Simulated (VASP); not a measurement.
Here is a VASP 6.6.1 calculation.

File INCAR:

```
SYSTEM = Ni5C2
PREC = Accurate
ENCUT = 520
EDIFF = 1E-6
ISMEAR = -1
SIGMA = 0.05
LREAL = .False.
LASPH = .True.
NELM = 150
ALGO = Normal
ISIF = 2
LWAVE = .False.
LCHARG = .False.
ISPIN = 2
MAGMOM = 1 1 1 1 1 0 0
LORBIT = 11
LMAXMIX = 4
GGA = ML
LUSE_VDW = .True.
AGGAC = 0.0
ZAB_VDW = -1.8867
NBANDS = 42
```

Contents of KPOINTS:

```
regular mesh
0
Gamma
  12 12 1
  0 0 0
```

The input POSCAR:

```
Ni5C2
1.0
    2.4920000000      0.0000000000      0.0000000000
   -1.2460000000      2.1581353062      0.0000000000
    0.0000000000      0.0000000000     23.2560000000
Ni C
5 2
Direct
    0.0000000000      0.0000000000      0.2794977640
    0.3333333333      0.6666666667      0.3669590643
    0.6666666667      0.3333333333      0.4544203646
    0.0000000000      0.0000000000      0.5418816649
    0.3333333333      0.6666666667      0.6293429653
    0.3333333333      0.6666666667      0.7205022360
    0.6666666667      0.3333333333      0.7205022360
```

Potentials or basis: VASP PAW PBE potentials, release 64 (Ni, C).

Run with:

```console
$ cat potpaw_PBE.64/Ni/POTCAR potpaw_PBE.64/C/POTCAR > POTCAR
$ mpirun -np 1 vasp_std > vasp.out
```

(1) Predict the site moments.

(2) Estimate the net moment.

(3) What does it give for the band gap on the k mesh?

Results:

(1) Ni +0.59, +0.61, +0.57, +0.52, +0.47; C -0.02, +0.04 μB.

(2) 2.71 μB per cell.

(3) none (metal or under the smearing width).

The vdW-DF2 single point behind this (7 atoms in its input) took 14 min (wall time) on one MPI rank of Intel Xeon Platinum 8488C (Sapphire Rapids). The host was shared with other jobs.
